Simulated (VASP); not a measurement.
All values below come from AM05 GGA, VASP's PBE PAW potentials (set 64) (plane waves; VASP 6.6.1).

VASP ran on this input.

POSCAR:
```
NbC
1.0
  0.0000000000   2.2204138512   2.2204138512
  2.2204138512   0.0000000000   2.2204138512
  2.2204138512   2.2204138512   0.0000000000
Nb C
1 1
Cartesian
  0.0000000000   0.0000000000   0.0000000000
  2.2204138512   2.2204138512   2.2204138512
```

File KPOINTS:
```
Automatic
0
gamma
  14 14 14
```

### INCAR
```
! general
SYSTEM  = NbC
PREC    = Accurate
ENCUT   = 520
LREAL   = .FALSE.
LASPH   = .TRUE.

! electronic loop
EDIFF   = 1E-7
NELM    = 100
ALGO    = Normal
LMAXMIX = 4

! smearing
ISMEAR  = 1
SIGMA   = 0.1

! functional
GGA     = AM

! ions
ISIF    = 2

! output
LWAVE   = .FALSE.
LCHARG  = .FALSE.
```

POTCAR, in this order: Nb_sv C (PBE.64 set). Program: vasp_std.

**Question.** What will the output report for the number of irreducible k-points (NKPTS), largest plane-wave count, number of space-group operations, FFT grid (NGX, NGY, NGZ)?

**Answer.** 
```
Quantity                                      Result
--------------------------------------  ------------
number of irreducible k-points (NKPTS)           104
largest plane-wave count                         609
number of space-group operations                  48
FFT grid (NGX, NGY, NGZ)                24 × 24 × 24
```

The compound is NbC in the rock salt structure. It was relaxed first. The electron count is odd and the run is not spin-polarised, which forces a metal.
